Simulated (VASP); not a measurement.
Calculation: PBE GGA, VASP's PBE PAW potentials (set 64) (plane waves; VASP).

VASP input:

**POSCAR**
```
PrS
4.1062960
  0.0000000000   0.7071068428   0.7071068428
  0.7071068428   0.0000000000   0.7071068428
  0.7071068428   0.7071068428   0.0000000000
Pr S
1 1
Cartesian
  0.0000000000   0.0000000000   0.0000000000
  0.7071068428   0.7071068428   0.7071068428
```

### INCAR
```
ISIF  =  2
EDIFF  =  1E-6
LMAXMIX  =  6   # l cut-off of mixed one-centre charges
LCHARG  =  .FALSE.
SYSTEM  =  PrS
PREC  =  Accurate
ISMEAR  =  1
GGA  =  PE   # PBE
ALGO  =  Normal
NELM  =  100   # most electronic steps
SIGMA  =  0.1   # width (eV)
ENCUT  =  425   # plane-wave cut-off (eV)
LWAVE  =  .FALSE.
LREAL  =  .FALSE.   # projection in real space or not
LASPH  =  .TRUE.
```

KPOINTS:
```
Regular mesh
0
Gamma
10 10 10
```

POTCAR, in this order: Pr_3 S (PBE.64 set). Program: vasp_std.

The 4f electrons are frozen in the core of the lanthanide potential, so 4f levels and their magnetism are missing.

Task: Estimate the energy per atom (σ→0).

Result: 
The energy per atom (σ→0) comes out as -6.451 eV/atom.

**OSZICAR**
```
...
DAV:   6    -0.129317557350E+02    0.24287E+00   -0.59069E-01  1312   0.517E+00    0.424E+00
DAV:   7    -0.129054819310E+02    0.26274E-01   -0.16250E-01  1768   0.303E+00    0.158E+00
DAV:   8    -0.129016712079E+02    0.38107E-02   -0.16238E-02  1356   0.943E-01    0.157E-01
DAV:   9    -0.129014857932E+02    0.18541E-03   -0.18857E-03  1536   0.309E-01    0.762E-02
DAV:  10    -0.129015654481E+02   -0.79655E-04   -0.20406E-04  1364   0.147E-01    0.350E-02
DAV:  11    -0.129015685389E+02   -0.30908E-05   -0.13216E-05  1708   0.307E-02    0.155E-02
DAV:  12    -0.129015682412E+02    0.29777E-06   -0.13200E-06   992   0.904E-03
   1 F= -.12901568E+02 E0= -.12901409E+02  d E =-.476791E-03
```

The structure comes from a computed database's PrS entry (Fm-3m); how it stands against other phases isn't given here. The cell was not relaxed at this level. The run is one of a series of settings (ENCUT = 425 against the base run), some of them coarse on purpose. The electron count is odd and the run is not spin-polarised, which forces a metal.
